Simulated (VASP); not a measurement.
These are LDA (Ceperley-Alder, Perdew-Zunger), VASP's LDA PAW potentials (set 64) (plane waves; VASP 6.6.1) values and carry that method's errors.

VASP ran on this input.

KPOINTS:
```
Automatic mesh
0
Gamma
4 4 3
0 0 0
```

**INCAR**
```
! general
SYSTEM  = CoBr2
PREC    = Accurate
ENCUT   = 300   ! plane-wave cut-off (eV)
LREAL   = .FALSE.   ! projection in real space or not
LASPH   = .TRUE.   ! aspherical one-centre terms

! electronic loop
EDIFF   = 1E-6
NELM    = 100
ALGO    = Normal   ! blocked Davidson
LMAXMIX = 4

! smearing
ISMEAR  = 0   ! Gaussian
SIGMA   = 0.136   ! width (eV)

! spin
ISPIN   = 2   ! spin-polarised
MAGMOM  = 3.0 2*0.0

! ions
IBRION  = 2
NSW     = 50
ISIF    = 3   ! ions, shape and volume
EDIFFG  = -0.01

! output
LWAVE   = .FALSE.
LCHARG  = .FALSE.
LORBIT  = 11   ! lm-projected
```

POSCAR:
```
CoBr2
1.0
  3.6800000000   0.0000000000   0.0000000000
 -1.8400000000   3.1869730000   0.0000000000
  0.0000000000   0.0000000000   6.1200000000
Co Br
1 2
direct
  0.0075380000   0.0050940000   0.0016320000
  0.3298840000   0.6584350000   0.2494810000
  0.6625780000   0.3364710000   0.7488870000
```

POTCAR, in this order: Co Br (LDA.64 set). Program: vasp_std.

What VASP printed:

File OUTCAR:
```
 ion  position               nearest neighbor table
   1  0.008  0.005  0.002-   2 2.58   3 2.60   2 2.62   3 2.63   2 2.64   3 2.65
   2  0.330  0.658  0.249-   1 2.58   1 2.62   1 2.64
   3  0.663  0.336  0.749-   1 2.60   1 2.63   1 2.65
  LATTYP: Found a hexagonal cell.
 ALAT       =     3.6800000000
 C/A-ratio  =     1.6630434783
 Subroutine PRICEL returns:
 Original cell was already a primitive cell.
 Subroutine GETGRP returns: Found  1 space group operations
The static configuration has the point symmetry C_1 .
The dynamic configuration has the point symmetry C_1 .
The overall configuration has the point symmetry C_1 .
 Subroutine INISYM returns: Found  1 space group operations
 Subroutine IBZKPT returns following result:
 Found     26 irreducible k-points:

 Following reciprocal coordinates:
            Coordinates               Weight
  0.000000  0.000000  0.000000      1.000000
  0.250000  0.000000  0.000000      2.000000
  0.000000  0.250000  0.000000      2.000000
 -0.250000  0.250000  0.000000      2.000000
  0.500000  0.000000  0.000000      1.000000
  0.000000  0.500000  0.000000      1.000000
  0.500000  0.500000  0.000000      1.000000
  0.250000  0.250000  0.000000      2.000000
 -0.250000  0.500000  0.000000      2.000000
  0.500000  0.250000  0.000000      2.000000
  0.000000  0.000000  0.333333      2.000000
  0.250000  0.000000  0.333333      2.000000
  0.000000  0.250000  0.333333      2.000000
 -0.250000  0.250000  0.333333      2.000000
 -0.250000 -0.000000  0.333333      2.000000
  0.000000 -0.250000  0.333333      2.000000
  0.250000 -0.250000  0.333333      2.000000
  0.500000  0.000000  0.333333      2.000000
  0.000000  0.500000  0.333333      2.000000
  0.500000  0.500000  0.333333      2.000000
  0.250000  0.250000  0.333333      2.000000
...
```

### OSZICAR
```
...
DAV:   4    -0.131600844522E+02    0.53373E-03   -0.28847E-03  2454   0.507E-01    0.100E-01
DAV:   5    -0.131600431577E+02    0.41294E-04   -0.97526E-05  2774   0.116E-01    0.595E-02
DAV:   6    -0.131600275882E+02    0.15570E-04   -0.24073E-05  2206   0.409E-02    0.555E-03
DAV:   7    -0.131600274631E+02    0.12509E-06   -0.22159E-06  1640   0.132E-02
  13 F= -.13160027E+02 E0= -.13146355E+02  d E =-.189683E-02  mag=    -0.0002
       N       E                     dE             d eps       ncg     rms          rms(c)
DAV:   1    -0.131636922035E+02   -0.36646E-02   -0.21925E-01  1780   0.351E+00    0.437E-01
DAV:   2    -0.131643600708E+02   -0.66787E-03   -0.33138E-02  2370   0.306E+00    0.431E-01
DAV:   3    -0.131613375852E+02    0.30225E-02   -0.14182E-02  2064   0.222E+00    0.146E-01
DAV:   4    -0.131608926445E+02    0.44494E-03   -0.15529E-03  2606   0.464E-01    0.769E-02
DAV:   5    -0.131608645892E+02    0.28055E-04   -0.97591E-05  2614   0.827E-02    0.289E-02
DAV:   6    -0.131608597888E+02    0.48004E-05   -0.99272E-06  2370   0.367E-02    0.429E-03
DAV:   7    -0.131608597619E+02    0.26913E-07   -0.68381E-07  1128   0.868E-03
  14 F= -.13160860E+02 E0= -.13147271E+02  d E =-.832299E-03  mag=    -0.0005
       N       E                     dE             d eps       ncg     rms          rms(c)
DAV:   1    -0.131636181138E+02   -0.27583E-02   -0.18735E-01  1780   0.324E+00    0.404E-01
DAV:   2    -0.131641665215E+02   -0.54841E-03   -0.28167E-02  2388   0.282E+00    0.396E-01
DAV:   3    -0.131616097368E+02    0.25568E-02   -0.12037E-02  2064   0.204E+00    0.135E-01
DAV:   4    -0.131612285698E+02    0.38117E-03   -0.13282E-03  2606   0.431E-01    0.708E-02
DAV:   5    -0.131612043237E+02    0.24246E-04   -0.84464E-05  2618   0.765E-02    0.263E-02
DAV:   6    -0.131612002089E+02    0.41148E-05   -0.84634E-06  2324   0.339E-02    0.401E-03
DAV:   7    -0.131612001916E+02    0.17309E-07   -0.59691E-07  1144   0.802E-03
  15 F= -.13161200E+02 E0= -.13147660E+02  d E =-.117273E-02  mag=    -0.0013
       N       E                     dE             d eps       ncg     rms          rms(c)
DAV:   1    -0.131614298804E+02   -0.22967E-03   -0.16262E-02  1786   0.952E-01    0.119E-01
DAV:   2    -0.131614759095E+02   -0.46029E-04   -0.24437E-03  2402   0.825E-01    0.117E-01
DAV:   3    -0.131612555589E+02    0.22035E-03   -0.10420E-03  2086   0.606E-01    0.401E-02
DAV:   4    -0.131612223484E+02    0.33210E-04   -0.11720E-04  2654   0.128E-01    0.210E-02
DAV:   5    -0.131612202585E+02    0.20899E-05   -0.74092E-06  2530   0.228E-02    0.777E-03
DAV:   6    -0.131612199146E+02    0.34393E-06   -0.64310E-07  1100   0.101E-02
  16 F= -.13161220E+02 E0= -.13147689E+02  d E =-.119245E-02  mag=    -0.0028
       N       E                     dE             d eps       ncg     rms          rms(c)
DAV:   1    -0.131732164217E+02   -0.11996E-01   -0.25524E-01  1842   0.564E+00    0.790E-01
DAV:   2    -0.131767351663E+02   -0.35187E-02   -0.13318E-01  2048   0.658E+00    0.873E-01
DAV:   3    -0.131620690410E+02    0.14666E-01   -0.54020E-02  1822   0.436E+00    0.221E-01
DAV:   4    -0.131612082417E+02    0.86080E-03   -0.63717E-03  2090   0.589E-01    0.134E-01
DAV:   5    -0.131611559518E+02    0.52290E-04   -0.10016E-04  2493   0.116E-01    0.111E-01
DAV:   6    -0.131611046148E+02    0.51337E-04   -0.68814E-05  2703   0.817E-02    0.191E-02
DAV:   7    -0.131611018639E+02    0.27509E-05   -0.12601E-05  2565   0.490E-02    0.782E-03
DAV:   8    -0.131611021111E+02   -0.24715E-06   -0.91127E-07  1081   0.104E-02
  17 F= -.13161102E+02 E0= -.13147418E+02  d E =0.117803E-03  mag=    -0.0083
       N       E                     dE             d eps       ncg     rms          rms(c)
DAV:   1    -0.131657909273E+02   -0.46891E-02   -0.94454E-02  1810   0.342E+00    0.478E-01
DAV:   2    -0.131669983154E+02   -0.12074E-02   -0.48742E-02  2062   0.389E+00    0.535E-01
DAV:   3    -0.131616928673E+02    0.53054E-02   -0.19707E-02  1870   0.274E+00    0.139E-01
DAV:   4    -0.131613675398E+02    0.32533E-03   -0.25401E-03  2164   0.388E-01    0.815E-02
DAV:   5    -0.131613501486E+02    0.17391E-04   -0.35863E-05  2418   0.638E-02    0.686E-02
DAV:   6    -0.131613305820E+02    0.19567E-04   -0.28592E-05  2711   0.590E-02    0.143E-02
DAV:   7    -0.131613310199E+02   -0.43792E-06   -0.48645E-06  1949   0.253E-02
  18 F= -.13161331E+02 E0= -.13147741E+02  d E =-.111105E-03  mag=    -0.0172
       N       E                     dE             d eps       ncg     rms          rms(c)
DAV:   1    -0.131613463946E+02   -0.15813E-04   -0.33027E-04  1834   0.204E-01    0.314E-02
DAV:   2    -0.131613527412E+02   -0.63467E-05   -0.18456E-04  2052   0.241E-01    0.345E-02
DAV:   3    -0.131613332658E+02    0.19475E-04   -0.74405E-05  1835   0.166E-01    0.142E-02
DAV:   4    -0.131613353934E+02   -0.21276E-05   -0.10923E-05  2362   0.327E-02    0.143E-02
DAV:   5    -0.131613353724E+02    0.21056E-07   -0.15551E-07   961   0.352E-03
  19 F= -.13161335E+02 E0= -.13147750E+02  d E =-.115458E-03  mag=    -0.0222
       N       E                     dE             d eps       ncg     rms          rms(c)
DAV:   1    -0.131616630190E+02   -0.32763E-03   -0.73867E-03  1818   0.959E-01    0.137E-01
DAV:   2    -0.131617786751E+02   -0.11566E-03   -0.40326E-03  2056   0.113E+00    0.155E-01
DAV:   3    -0.131613358639E+02    0.44281E-03   -0.16349E-03  1824   0.782E-01    0.413E-02
DAV:   4    -0.131613157487E+02    0.20115E-04   -0.19985E-04  2088   0.108E-01    0.292E-02
DAV:   5    -0.131613156512E+02    0.97566E-07   -0.26387E-06  1774   0.193E-02
  20 F= -.13161316E+02 E0= -.13147749E+02  d E =-.957366E-04  mag=    -0.0359
       N       E                     dE             d eps       ncg     rms          rms(c)
DAV:   1    -0.131614046152E+02   -0.88866E-04   -0.15199E-03  1834   0.437E-01    0.615E-02
DAV:   2    -0.131614175746E+02   -0.12959E-04   -0.64411E-04  2053   0.446E-01    0.639E-02
DAV:   3    -0.131613538423E+02    0.63732E-04   -0.25832E-04  1842   0.310E-01    0.292E-02
DAV:   4    -0.131613621352E+02   -0.82929E-05   -0.47583E-05  2391   0.686E-02    0.284E-02
DAV:   5    -0.131613621981E+02   -0.62938E-07   -0.64528E-07  1178   0.693E-03
  21 F= -.13161362E+02 E0= -.13147806E+02  d E =-.142284E-03  mag=    -0.0495
       N       E                     dE             d eps       ncg     rms          rms(c)
DAV:   1    -0.131614568234E+02   -0.94688E-04   -0.16543E-03  1810   0.453E-01    0.720E-02
DAV:   2    -0.131615010748E+02   -0.44251E-04   -0.98080E-04  2045   0.560E-01    0.836E-02
DAV:   3    -0.131613965174E+02    0.10456E-03   -0.39912E-04  1822   0.382E-01    0.369E-02
DAV:   4    -0.131614177346E+02   -0.21217E-04   -0.62418E-05  2453   0.864E-02    0.393E-02
DAV:   5    -0.131614120230E+02    0.57116E-05   -0.19002E-06  1494   0.209E-02    0.387E-02
DAV:   6    -0.131613599454E+02    0.52078E-04   -0.94754E-05  2123   0.167E-01    0.342E-02
DAV:   7    -0.131613377257E+02    0.22220E-04   -0.55196E-05  2669   0.115E-01    0.287E-02
DAV:   8    -0.131613226041E+02    0.15122E-04   -0.70571E-05  2380   0.141E-01    0.197E-02
DAV:   9    -0.131613232344E+02   -0.63031E-06   -0.68133E-06  2148   0.210E-02
  22 F= -.13161323E+02 E0= -.13147744E+02  d E =-.103320E-03  mag=     0.0005
       N       E                     dE             d eps       ncg     rms          rms(c)
DAV:   1    -0.131614256659E+02   -0.10306E-03   -0.15209E-02  1792   0.802E-01    0.714E-02
DAV:   2    -0.131614020311E+02    0.23635E-04   -0.68632E-04  2601   0.326E-01    0.402E-02
DAV:   3    -0.131613848694E+02    0.17162E-04   -0.19906E-04  2142   0.257E-01    0.344E-02
DAV:   4    -0.131613608923E+02    0.23977E-04   -0.62465E-05  2395   0.133E-01    0.974E-03
DAV:   5    -0.131613593780E+02    0.15143E-05   -0.73477E-06  2276   0.191E-02    0.355E-03
DAV:   6    -0.131613593432E+02    0.34801E-07   -0.36399E-07  1014   0.754E-03
  23 F= -.13161359E+02 E0= -.13147754E+02  d E =-.361089E-04  mag=     0.0009
```

File OUTCAR:
```
------------------------ aborting loop because EDIFF is reached ----------------------------------------
  FORCE on cell =-STRESS in cart. coord.  units (eV):
  Direction    XX          YY          ZZ          XY          YZ          ZX
  --------------------------------------------------------------------------------------
  Total       -0.0068025      0.0003435      0.0096109      0.0019632     -0.0019180      0.0012380
  in kB       -0.1837451      0.0092796      0.2596022      0.0530282     -0.0518070      0.0334400
  external PRESSURE =       0.0283789 kB  Pullay stress =       0.0000000 kB
  volume of cell :       59.32
      direct lattice vectors                 reciprocal lattice vectors
     3.464252566 -0.000359424 -0.006086734     0.288679892  0.166753933  0.000019698
    -1.732435668  2.999144294  0.011834992     0.000032896  0.333451259 -0.000967553
    -0.009959677  0.016567500  5.709379045     0.000307692 -0.000513437  0.175152423
 POSITION                                       TOTAL-FORCE (eV/Angst)
 -----------------------------------------------------------------------------------
      0.00011      0.00016      0.00000        -0.001737     -0.002374     -0.000047
      0.00218      1.99523      1.31943        -0.001706      0.004958     -0.003899
      1.71956      1.01996      4.39570         0.003443     -0.002585      0.003946
 -----------------------------------------------------------------------------------
    total drift:                                0.000118      0.000198      0.000016
  FREE ENERGIE OF THE ION-ELECTRON SYSTEM (eV)
  ---------------------------------------------------
  free  energy   TOTEN  =       -13.1613593432 eV

  energy  without entropy=      -13.1341495256  energy(sigma->0) =      -13.14775443

 total charge

# of ion       s       p       d       tot
------------------------------------------
    1        0.362   0.443   7.467   8.272
    2        1.623   3.177   0.062   4.862
    3        1.623   3.177   0.062   4.862
--------------------------------------------------
tot          3.608   6.796   7.592  17.996

 magnetization (x)

# of ion       s       p       d       tot
------------------------------------------
    1        0.000   0.000   0.001   0.001
    2        0.000   0.000   0.000   0.000
    3        0.000   0.000   0.000   0.000
--------------------------------------------------
tot          0.000   0.000   0.001   0.001

 reached required accuracy - stopping structural energy minimisation
```
(Selected blocks of OUTCAR.)

CONTCAR:
```
CoBr2
   1.00000000000000
     3.4642525660103263   -0.0003594240075388   -0.0060867335030881
    -1.7324356683389708    2.9991442937359754    0.0118349916747549
    -0.0099596770238842    0.0165675004923233    5.7093790449579336
  Co              Br
     1     2
Direct
     0.0000594578890547    0.0000525739014898    0.0000006902836008
     0.3333683508225289    0.6640366692451899    0.2300770817137502
     0.6665721912884162    0.3359107568533203    0.7699222280026559
```

File OUTCAR:
```
 val. band max:        5.4510367917   @ k =   0.2500   0.5000   0.3333

 cond. band min:       5.5863243210   @ k =   0.0000  -0.2500   0.3333


 Fermi energy:         5.5275672953

 spin component 1

 k-point     1 :       0.0000    0.0000    0.0000
  band No.  band energies     occupation
      1     -12.2730      1.00000
      2     -10.8468      1.00000
      3      -1.8411      1.00000
      4       0.8349      1.00000
      5       0.8395      1.00000
      6       3.1896      1.00000
      7       3.1977      1.00000
      8       3.3448      1.00000
      9       3.9119      1.00000
     10       3.9130      1.00000
     11       4.3143      1.00000
     12       6.0907      0.00000
     13       6.1008      0.00000
     14       9.1914      0.00000
     15       9.7178      0.00000
     16      13.1686      0.00000
     17      13.1925      0.00000

 k-point     2 :       0.2500    0.0000    0.0000
  band No.  band energies     occupation
      1     -11.7410      1.00000
      2     -10.6742      1.00000
      3      -1.1508      1.00000
      4      -0.3125      1.00000
      5       0.4678      1.00000
      6       0.8972      1.00000
      7       2.0389      1.00000
      8       2.6752      1.00000
      9       3.9567      1.00000
     10       4.4627      1.00000
     11       4.6110      1.00000
     12       5.6376      0.12635
     13       5.9650      0.00000
     14      10.5616      0.00000
     15      11.2887      0.00000
     16      12.6993      0.00000
     17      13.8897      0.00000

 k-point     3 :       0.0000    0.2500    0.0000
  band No.  band energies     occupation
      1     -11.7411      1.00000
      2     -10.6734      1.00000
      3      -1.1531      1.00000
      4      -0.3129      1.00000
      5       0.4670      1.00000
      6       0.8950      1.00000
      7       2.0390      1.00000
      8       2.6850      1.00000
      9       3.9573      1.00000
...
```

At this cut-off the stress carries a Pulay error, which pulls relaxed volumes low. Energy and stress use the plane-wave basis of the starting cell. The Co moment was started at 3 μB but was lost during the relaxation, so the final cell, energy and bands belong to a non-magnetic state. Real CoBr2 has high-spin Co2+ ions, and the shrunken cell shouldn't be taken for its structure. Other spin states and orders were not tried in this run. The printed band edges are only the mesh levels on either side of the Fermi energy: band 12 is partly filled, so this state is a metal, without a gap.

The structure comes from a measured CoBr2 entry of the Crystallography Open Database, whose conditions weren't checked. In the starting cell atoms are displaced from their ideal sites. This run relaxes it. The k-mesh is coarse (spacing up to 0.52 per Å, 2π included), so the numbers may not be converged in it. The run is one of a series of settings (EDIFFG = -0.01, IBRION = 2, ISIF = 3, NSW = 50 against the base run), some of them coarse on purpose.
